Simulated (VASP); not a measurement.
# TiAl24 in VASP: further runs

Runs on TiAl24. Level: PBE+D3(BJ). Tasks: single point.

Program: VASP 6.6.1. These are calculated values, not measurements. Logs are shortened: lines on timing, memory, paths and dates and some standing lists are left out, and cuts for length are marked.

## 1. The cell of the first run

The cell holds a slab with vacuum, 25 atoms: a = 5.728 Å, b = 8.591 Å, c = 18.015 Å, α = 90.00°, β = 90.00°, γ = 60.00°.

## 2. Single point, PBE+D3(BJ)

File INCAR:

```
ALGO = Normal ; EDIFF = 1E-6
ENCUT = 520 ; GGA = PE
ISIF = 2 ; ISMEAR = -1
IVDW = 12 ; LASPH = T
LCHARG = F ; LREAL = Auto
LWAVE = F ; NBANDS = 60
NELM = 100 ; PREC = Accurate
SIGMA = 0.05
```

File KPOINTS:

```
k-points
0
Gamma
  2 2 1
```

File POSCAR:

```
TiAl24
1.0
    5.7275650000      0.0000000000      0.0000000000
    4.2956740000      7.4403250000      0.0000000000
    0.0000000000      0.0000000000     18.0148060000
Al Ti
24 1
Direct
    0.0000000000      0.0000000000      0.0555098956
    0.5000030554      0.0000000000      0.0555098956
    0.0000023532      0.3333322133      0.0555098956
    0.5000054086      0.3333322133      0.0555098956
    0.0000047063      0.6666644266      0.0555098956
    0.5000077617      0.6666644266      0.0555098956
    0.0742651760      0.1448995844      0.1929801520
    0.5207124928      0.1974510522      0.2256366236
    0.0343257915      0.5180553269      0.1887780529
    0.6155522468      0.4597379819      0.1895218855
    0.1655358533      0.7943067003      0.1915368947
    0.6703178430      0.8867085779      0.1948452845
   -0.1866886212      0.2934280425      0.3185823927
    0.4574510870      0.2371267384      0.4011200565
   -0.2673616613      0.6644199010      0.3071029463
    0.2657217910      0.5020076408      0.3025233799
   -0.0353485951      0.8771525437      0.3317271360
    0.3271318075      1.0116762373      0.3331537403
    0.0979352640     -0.0616505327      0.5208771052
    0.6880801612     -0.1539045673      0.4647010909
   -0.0404120759      0.4008830259      0.4395107003
    0.6492360748      0.2905383837      0.5253678558
    0.1456905703      0.5607147537      0.5320401452
    0.3900659711      0.6251339827      0.4089358498
    0.5997957258      0.6135081465      0.5461896176
```

Potentials or basis: VASP PAW PBE potentials, release 64 (Al, Ti_sv).

On the command line:

```sh
cat potpaw_PBE.64/Al/POTCAR potpaw_PBE.64/Ti_sv/POTCAR > POTCAR
mpirun -np 1 vasp_std > vasp.out
```

OUTCAR:

```text
EDIFF = 1E-6
   ENCUT = 520
   GGA = PE
   ISIF = 2
   ISMEAR = -1
   IVDW = 12
   LASPH = T
   LREAL = Auto
   NELM = 100
   PREC = Accurate
 IVDW          = 12

 ion  position               nearest neighbor table
   1  0.000  0.000  0.056-   4 2.86   2 2.86   3 2.86   5 2.86   2 2.86   6 2.86  11 2.89   7 2.90

   2  0.500  0.000  0.056-  12 2.69   1 2.86   3 2.86   4 2.86   6 2.86   5 2.86   1 2.86   7 3.25

   3  0.000  0.333  0.056-   6 2.86   4 2.86   5 2.86   2 2.86   1 2.86   4 2.86   7 2.87   9 2.94
                            10 3.08
   4  0.500  0.333  0.056-  10 2.86   1 2.86   3 2.86   6 2.86   2 2.86   5 2.86   3 2.86   8 3.26
                             9 3.34
   5  0.000  0.667  0.056-   9 2.68   6 2.86   3 2.86   4 2.86   1 2.86   2 2.86   6 2.86  11 3.02
                            12 3.14
   6  0.500  0.667  0.056-   3 2.86   5 2.86   4 2.86   2 2.86   5 2.86   1 2.86  10 2.87  11 2.96
[... 10 lines left out ...]
                            16 3.03  12 3.36
  12  0.670  0.887  0.195-   8 2.43  11 2.54  15 2.68   2 2.69   9 2.79  17 2.96   7 3.00  18 3.02
                             5 3.14  11 3.36
  13  0.813  0.293  0.319-  21 2.66   7 2.66  10 2.67  18 2.73  16 2.74  14 2.75   8 2.77  15 2.99
                            24 3.12  17 3.24
  14  0.457  0.237  0.401-  21 2.56  22 2.63  16 2.65  18 2.69  13 2.75  20 3.15  24 3.16   8 3.18
                            17 3.25
  15  0.733  0.664  0.307-   9 2.63  16 2.65  12 2.68  18 2.75  17 2.78  24 2.83  13 2.99  10 3.03
                            21 3.09  20 3.19
  16  0.266  0.502  0.303-   9 2.41  24 2.46  15 2.65  14 2.65   8 2.66  13 2.74  10 2.75  17 2.84
                            11 3.03
  17  0.965  0.877  0.332-  24 2.70  11 2.72  15 2.78  18 2.84  16 2.84  20 2.96  12 2.96  18 3.23
                            13 3.24  14 3.25   8 3.27
  18  0.327  0.012  0.333-  14 2.69  13 2.73  15 2.75  17 2.84   7 2.85  20 3.00  12 3.02   8 3.05
                            17 3.23
  19  0.098  0.938  0.521-  22 2.83  25 2.87  20 3.00  24 3.10  23 3.12  20 3.22
  20  0.688  0.846  0.465-  25 2.72  23 2.82  17 2.96  18 3.00  19 3.00  14 3.15  15 3.19  19 3.22
                            24 3.28  21 3.36
  21  0.960  0.401  0.440-  14 2.56  13 2.66  23 2.70  25 2.74  22 2.85  24 2.89  15 3.09  20 3.36

  22  0.649  0.291  0.525-  14 2.63  23 2.65  25 2.67  19 2.83  21 2.85  24 3.26
  23  0.146  0.561  0.532-  22 2.65  21 2.70  20 2.82  24 2.82  25 2.87  25 2.94  19 3.12
  24  0.390  0.625  0.409-  16 2.46  17 2.70  25 2.73  23 2.82  15 2.83  21 2.89  19 3.10  13 3.12
                            14 3.16  22 3.26  20 3.28
  25  0.600  0.614  0.546-  22 2.67  20 2.72  24 2.73  21 2.74  23 2.87  19 2.87  23 2.94

  LATTYP: Found a simple monoclinic cell.
 ALAT       =     5.7275650000
 B/A-ratio  =     3.1452818082
 C/A-ratio  =     1.3228756151
 COS(beta)  =    -0.1889822093

  Lattice vectors:

 A1 = (   5.7275650000,   0.0000000000,   0.0000000000)
 A2 = (   0.0000000000,   0.0000000000, -18.0148060000)
 A3 = (  -1.4318910000,   7.4403250000,   0.0000000000)

Analysis of symmetry for initial positions (statically):
=====================================================================
 Subroutine PRICEL returns:
 Original cell was already a primitive cell.

 Routine SETGRP: Setting up the symmetry group for a
 simple monoclinic supercell.

 Subroutine GETGRP returns: Found  1 space group operations
 (whereof  1 operations were pure point group operations)
 out of a pool of  4 trial point group operations.

The static configuration has the point symmetry C_1 .

Analysis of symmetry for dynamics (positions and initial velocities):
=====================================================================
 Subroutine PRICEL returns:
 Original cell was already a primitive cell.

 Routine SETGRP: Setting up the symmetry group for a
 simple monoclinic supercell.

 Subroutine GETGRP returns: Found  1 space group operations
 (whereof  1 operations were pure point group operations)
 out of a pool of  4 trial point group operations.

The dynamic configuration has the point symmetry C_1 .

 Subroutine INISYM returns: Found  1 space group operations
 (whereof  1 operations are pure point group operations),
 and found     1 'primitive' translations

----------------------------------------------------------------------------------------

                                     Primitive cell

  volume of cell :     767.7000

  direct lattice vectors                    reciprocal lattice vectors
     5.727565000  0.000000000  0.000000000     0.174594265 -0.100802054  0.000000000
     4.295674000  7.440325000  0.000000000     0.000000000  0.134402731  0.000000000
     0.000000000  0.000000000 18.014806000     0.000000000  0.000000000  0.055509896

  length of vectors
     5.727565000  8.591347462 18.014806000     0.201604096  0.134402731  0.055509896

  position of ions in fractional coordinates (direct lattice)
     0.000000000  0.000000000  0.055509896
     0.500003055  0.000000000  0.055509896
     0.000002353  0.333332213  0.055509896
     0.500005409  0.333332213  0.055509896
     0.000004706  0.666664427  0.055509896
     0.500007762  0.666664427  0.055509896
[... 17 lines left out ...]
     0.390065971  0.625133983  0.408935850
     0.599795726  0.613508147  0.546189618

  ion indices of the primitive-cell ions
   primitive index   ion index
                 1           1
                 2           2
                 3           3
                 4           4
                 5           5
                 6           6
[... 17 lines left out ...]
                24          24
                25          25

----------------------------------------------------------------------------------------

 KPOINTS: k-points

Automatic generation of k-mesh.
 Grid dimensions read from file:
 generate k-points for:    2    2    1

 Generating k-lattice:

  Cartesian coordinates                     Fractional coordinates (reciprocal lattice)
     0.087297132 -0.050401027  0.000000000     0.500000000  0.000000000  0.000000000
     0.000000000  0.067201366  0.000000000     0.000000000  0.500000000  0.000000000
     0.000000000  0.000000000  0.055509896     0.000000000  0.000000000  1.000000000

  Length of vectors
     0.100802048  0.067201366  0.055509896

  Shift w.r.t. Gamma in fractional coordinates (k-lattice)
     0.000000000  0.000000000  0.000000000

 Subroutine IBZKPT returns following result:
 ===========================================

 Found      4 irreducible k-points:

 Following reciprocal coordinates:
            Coordinates               Weight
  0.000000  0.000000  0.000000      1.000000
  0.500000  0.000000  0.000000      1.000000
  0.000000  0.500000  0.000000      1.000000
  0.500000  0.500000  0.000000      1.000000
   k-points           NKPTS =      4   k-points in BZ     NKDIM =      4   number of bands    NBANDS=     60
   number of dos      NEDOS =    301   number of ions     NIONS =     25
   total plane-waves  NPLWV = 430080
   dimension x,y,z NGX =    48 NGY =   64 NGZ =  140
   dimension x,y,z NGXF=    96 NGYF=  128 NGZF=  280
   ions per type =              24   1
   NGX,Y,Z   is equivalent  to a cutoff of  13.93, 12.38, 12.92 a.u.
   NGXF,Y,Z  is equivalent  to a cutoff of  27.86, 24.77, 25.84 a.u.
 SYSTEM =  unknown system
   PREC   = accura    normal or accurate (medium, high low for compatibility)
   ISTART =      0    job   : 0-new  1-cont  2-samecut
   ICHARG =      2    charge: 1-file 2-atom 10-const
   ISPIN  =      1    spin polarized calculation?
   LNONCOLLINEAR =      F non collinear calculations
   LSORBIT =      F    spin-orbit coupling
   LASPH  =      T    aspherical Exc in radial PAW
   ENCUT  =  520.0 eV  38.22 Ry    6.18 a.u.  10.65 15.97 33.50*2*pi/ulx,y,z
   NELM   =    100;   NELMIN=  2; NELMDL= -5     # of ELM steps
   EDIFF  = 0.1E-05   stopping-criterion for ELM
   LREAL  =      T    real-space projection
   EDIFFG = 0.1E-04   stopping-criterion for IOM
   NSW    =      0    number of steps for IOM
   IBRION =     -1    ionic relax: 0-MD 1-quasi-New 2-CG
   NFREE  =      0    steps in history (QN), initial steepest desc. (CG)
   ISIF   =      2    stress and relaxation
   ISYM   =      2    0-nonsym 1-usesym 2-fastsym
   POTIM  = 0.5000    time-step for ionic-motion
   TEBEG  =    0.0;   TEEND  =   0.0 temperature during run
   PSTRESS=    0.0 pullay stress
   NELECT =      84.0000    total number of electrons
   NUPDOWN=      -1.0000    fix difference up-down
   EMIN   =  10.00;   EMAX   =-10.00  energy-range for DOS
   EFERMI =   0.00;   METHOD = LEGACY
   ISMEAR =    -1;   SIGMA  =   0.05  broadening in eV -4-tet -1-fermi 0-gaus
   EFERMI_NEDOS =   21; number of points for ismear=-14 and -15
   IALGO  =     38    algorithm
   IMIX   =      4    mixing-type and parameters
     AMIX     =   0.40;   BMIX     =  1.00
     AMIX_MAG =   1.60;   BMIX_MAG =  1.00
  volume/ion in A,a.u.               =      30.71       207.23
  Fermi-wavevector in a.u.,A,eV,Ry     =   0.783016  1.479686  8.341928  0.613114
  Thomas-Fermi vector in A             =   1.886858
   LORBIT       =      0    0 simple, 1 ext, 2 COOP (PROOUT), +10 PAW based schemes
   GGA     = PE    functional components
   LHFCALC =     F    Hartree Fock is set to
   AEXX    =    0.0000 exact exchange contribution
   IVDW    =    12    specifies the selected vdW correction
   LEPSILON=     F    determine dielectric tensor
   LRPA    =     F    only Hartree local field effects (RPA)
 non-spin polarized calculation
  energy-cutoff  :      520.00
  volume of cell :      767.70
 maximum number of plane-waves:     20712
 NGX is ok and might be reduce to    48
   NGX = 21   NGY = 31   NGZ = 67

 number of electron      84.0000003 magnetization

 Free energy of the ion-electron system (eV)
  ---------------------------------------------------
  ext. energy  EPLUGINS =         0.00000000
  ---------------------------------------------------
  free energy    TOTEN  =       -89.07406980 eV

  energy without entropy =      -88.99882923  energy(sigma->0) =      -89.03644951

 E-fermi :   2.7000     XC(G=0):  -6.7692

 val. band max:        2.6791657706   @ k =   0.5000   0.5000   0.0000
 cond. band min:       2.7717227884   @ k =   0.0000   0.0000   0.0000
 fundamental gap:      0.0925570178
 Fermi energy:         2.6999840620

 k-point     1 :       0.0000    0.0000    0.0000
  band No.  band energies     occupation
      1     -54.4269      2.00000
      2     -30.8748      2.00000
      3     -30.6870      2.00000
      4     -30.5762      2.00000
      5      -7.7432      2.00000
      6      -6.5547      2.00000
[... 46 lines left out ...]
     53       3.8703      0.00000
     54       3.9225      0.00000

 k-point     2 :       0.5000    0.0000    0.0000
  band No.  band energies     occupation
      1     -54.4269      2.00000
      2     -30.8748      2.00000
      3     -30.6873      2.00000
      4     -30.5762      2.00000
      5      -6.4263      2.00000
      6      -6.3410      2.00000
[... 46 lines left out ...]
     53       4.2751      0.00000
     54       4.2926      0.00000

 k-point     3 :       0.0000    0.5000    0.0000
  band No.  band energies     occupation
      1     -54.4269      2.00000
      2     -30.8748      2.00000
      3     -30.6870      2.00000
      4     -30.5762      2.00000
      5      -7.2737      2.00000
      6      -6.8622      2.00000
[... 46 lines left out ...]
     53       3.8605      0.00000
     54       4.1217      0.00000

 k-point     4 :       0.5000    0.5000    0.0000
  band No.  band energies     occupation
      1     -54.4269      2.00000
      2     -30.8748      2.00000
      3     -30.6873      2.00000
      4     -30.5762      2.00000
      5      -6.8071      2.00000
      6      -6.4085      2.00000
[... 46 lines left out ...]
     53       4.2377      0.00000
     54       4.2508      0.00000
 [bands above 54 left out]

------------------------ aborting loop because EDIFF is reached ----------------------------------------

 Edisp (eV)   -6.14695

 E8    (eV) :    -2.8251

  FORCE on cell =-STRESS in cart. coord.  units (eV):
  Direction    XX          YY          ZZ          XY          YZ          ZX
  --------------------------------------------------------------------------------------
  -------------------------------------------------------------------------------------
  Total     -15.06509    -7.08985    -3.09528    -0.44208     0.86745     3.26847
  in kB     -31.44059   -14.79639    -6.45981    -0.92261     1.81036     6.82124
  external pressure =      -17.57 kB  Pullay stress =        0.00 kB

 VOLUME and BASIS-vectors are now :
 -----------------------------------------------------------------------------
  energy-cutoff  :      520.00
  volume of cell :      767.70
      direct lattice vectors                 reciprocal lattice vectors
     5.727565000  0.000000000  0.000000000     0.174594265 -0.100802054  0.000000000
     4.295674000  7.440325000  0.000000000     0.000000000  0.134402731  0.000000000
     0.000000000  0.000000000 18.014806000     0.000000000  0.000000000  0.055509896

 POSITION                                       TOTAL-FORCE (eV/Angst)
 -----------------------------------------------------------------------------------
      0.00000      0.00000      1.00000         0.028359      0.025618      0.252471
      2.86380      0.00000      1.00000        -0.060075      0.182640     -0.005572
      1.43190      2.48010      1.00000         0.010537      0.006033      0.316648
      4.29570      2.48010      1.00000        -0.073842     -0.061200      0.248166
      2.86380      4.96020      1.00000        -0.053417      0.226950     -0.001146
      5.72760      4.96020      1.00000         0.102805     -0.034670      0.323349
[... 17 lines left out ...]
      4.91950      4.65120      7.36690         1.104513      0.408504      0.952941
      6.07080      4.56470      9.83950         0.100180      0.284154     -0.233842
 -----------------------------------------------------------------------------------
    total drift:                               -0.010222      0.019763      0.002310

  FREE ENERGIE OF THE ION-ELECTRON SYSTEM (eV)
  ---------------------------------------------------
  free  energy   TOTEN  =       -95.2210245261 eV

  energy  without entropy=      -95.1457839556  energy(sigma->0) =      -95.18340424
```

It took 7 min on 1 thread of Intel Xeon Platinum 8488C (Sapphire Rapids), shared host; peak memory 0.82 GiB.

Results:

```yaml
Free_energy: -95.2210 eV
Largest_force: 1.515 eV/Å
Band_gap_on_the_k_mesh: zero (bands 42 and 43 overlap by 0.79 eV)
Dispersion_energy_per_atom: -0.246 eV
```

Forces on the atoms (eV/Å):
```
Al   0.028  0.026  0.252
Al  -0.060  0.183 -0.006
Al   0.011  0.006  0.317
Al  -0.074 -0.061  0.248
Al  -0.053  0.227 -0.001
Al   0.103 -0.035  0.323
Al   0.400 -0.269 -0.328
Al  -0.140  0.849  0.198
Al  -0.414 -0.649 -1.101
Al  -0.130  0.775 -0.340
Al   1.062 -0.409 -0.262
Al  -1.073 -0.939 -0.204
Al   0.018 -0.058  0.376
Al   0.400 -0.828 -0.339
Al  -0.725 -0.265  0.283
Al   0.173  0.136  0.340
Al  -0.232  0.758  0.246
Al   0.004 -0.355 -0.017
Al  -0.053 -0.464 -0.427
Al  -0.287  0.186 -0.351
Al  -0.737  0.490  0.049
Al   0.641 -0.619 -0.213
Al  -0.068  0.622  0.238
Al   1.105  0.409  0.953
Ti   0.100  0.284 -0.234
```

Levels at points of the mesh, in eV from the Fermi level:
```tsv
k point	band 38	band 39	band 40	band 41	band 42	band 43	band 44	band 45	band 46	band 47
(0.00, 0.00, 0.00)	-0.78	-0.62	-0.51	-0.31	-0.17	0.07	0.12	0.21	0.31	0.43
(0.50, 0.00, 0.00)	-0.70	-0.64	-0.48	-0.28	-0.13	0.11	0.28	0.45	0.60	0.71
(0.00, 0.50, 0.00)	-1.17	-1.02	-0.78	-0.66	-0.60	-0.48	-0.32	0.20	0.23	0.26
(0.50, 0.50, 0.00)	-0.28	-0.19	-0.02	0.11	0.31	0.39	0.57	0.61	0.79	0.84
```

Caveat: the k points lie up to 0.56 Å⁻¹ apart, too coarse for converged energies and pressures of a metal; the atoms stand as in a frame of molecular dynamics; there is no dipole correction, which matters where the two faces differ.

## 3. Single point, PBE+D3(BJ)

File INCAR:

```
  ALGO = Normal
  EDIFF = 1E-6
  ENCUT = 520
  GGA = PE
  ISIF = 2
  ISMEAR = -1
  IVDW = 12
  LASPH = T
  LCHARG = F
  LREAL = Auto
  LWAVE = F
  NBANDS = 60
  NELM = 80
  PREC = Accurate
  SIGMA = 0.05
```

KPOINTS is that of step 2.

File POSCAR:

```
TiAl24
1.0
    5.7275650000      0.0000000000      0.0000000000
    4.2956740000      7.4403250000      0.0000000000
    0.0000000000      0.0000000000     18.0148060000
Al Ti
24 1
Direct
    0.0000000000      0.0000000000      0.0555098956
    0.5000030554      0.0000000000      0.0555098956
    0.0000023532      0.3333322133      0.0555098956
    0.5000054086      0.3333322133      0.0555098956
    0.0000047063      0.6666644266      0.0555098956
    0.5000077617      0.6666644266      0.0555098956
    0.0694193218      0.1597645264      0.1929301931
    0.4778138871      0.2218720284      0.2202799186
    0.0232909375      0.4899113950      0.1804959765
    0.5456898580      0.5054214702      0.1830105747
    0.1485193500      0.8359446664      0.2078956609
    0.6111568201      0.8693303048      0.2006793745
   -0.1945693976      0.2822860561      0.3150630653
    0.5355004188      0.2026658782      0.4134654572
   -0.3310965856      0.6353082695      0.3073915978
    0.2175766392      0.5554461667      0.3193095724
   -0.0625938246      0.9058206463      0.3548414565
    0.3223616662      0.9965962508      0.3583385799
    0.1659544792     -0.0749160823      0.5174965526
    0.7306635466     -0.1996014959      0.4574070906
   -0.0372176209      0.4479777429      0.4306180150
    0.7620922088      0.2764798581      0.5248571647
    0.1745791900      0.5534838868      0.5455179478
    0.4104848576      0.6612748771      0.4362411674
    0.6522335546      0.6187364127      0.5637973565
```

Potentials or basis: VASP PAW PBE potentials, release 64 (Al, Ti_sv).

On the command line:

```sh
cat potpaw_PBE.64/Al/POTCAR potpaw_PBE.64/Ti_sv/POTCAR > POTCAR
mpirun -np 1 vasp_std > vasp.out
```

It took 8.2 min on 1 thread of Intel Xeon Platinum 8488C (Sapphire Rapids), shared host; peak memory 0.82 GiB.

Results (log left out):

- Free energy: -95.0907 eV
- Largest force: 1.390 eV/Å
- Band gap on the k mesh: zero (bands 42 and 43 overlap by 0.70 eV)
- Dispersion energy per atom: -0.242 eV

Forces in eV/Å, atoms in the order of the input:
```
Al  -0.109  0.157  0.275
Al   0.177  0.196 -0.030
Al  -0.065 -0.186 -0.186
Al  -0.143 -0.261  0.307
Al   0.027  0.267  0.117
Al   0.070  0.259 -0.003
Al   0.046 -0.016 -0.553
Al   0.555 -0.494  0.177
Al   0.297  0.655  0.719
Al  -0.354 -0.452  0.481
Al  -0.729 -0.217 -0.063
Al   0.446 -0.005  0.029
Al  -0.022  0.169  0.710
Al  -0.781  0.565  0.018
Al   0.219  0.068 -0.062
Al  -0.045 -0.584 -0.361
Al   0.102  0.076 -0.578
Al   0.139  0.387 -0.266
Al  -0.194  0.852  0.548
Al   0.325  0.518  0.576
Al  -0.056 -0.903 -0.065
Al   0.177  0.249 -0.130
Al   0.502  0.043  0.080
Al  -0.420 -0.917 -0.956
Ti  -0.165 -0.425 -0.784
```

Levels at points of the mesh, in eV from the Fermi level:
```tsv
k point	band 39	band 40	band 41	band 42	band 43	band 44	band 45	band 46
(0.00, 0.00, 0.00)	-0.58	-0.40	-0.18	-0.09	0.03	0.14	0.19	0.23
(0.50, 0.00, 0.00)	-0.55	-0.51	-0.28	-0.19	0.00	0.16	0.39	0.57
(0.00, 0.50, 0.00)	-1.12	-0.95	-0.83	-0.67	-0.49	-0.33	0.17	0.28
(0.50, 0.50, 0.00)	-0.09	0.03	0.15	0.21	0.37	0.51	0.58	0.62
```

Caveat: the k points lie up to 0.56 Å⁻¹ apart, too coarse for converged energies and pressures of a metal; the atoms stand as in a frame of molecular dynamics; there is no dipole correction, which matters where the two faces differ.

The gap in the log of VASP goes by the Fermi energy; the results here count the filled bands.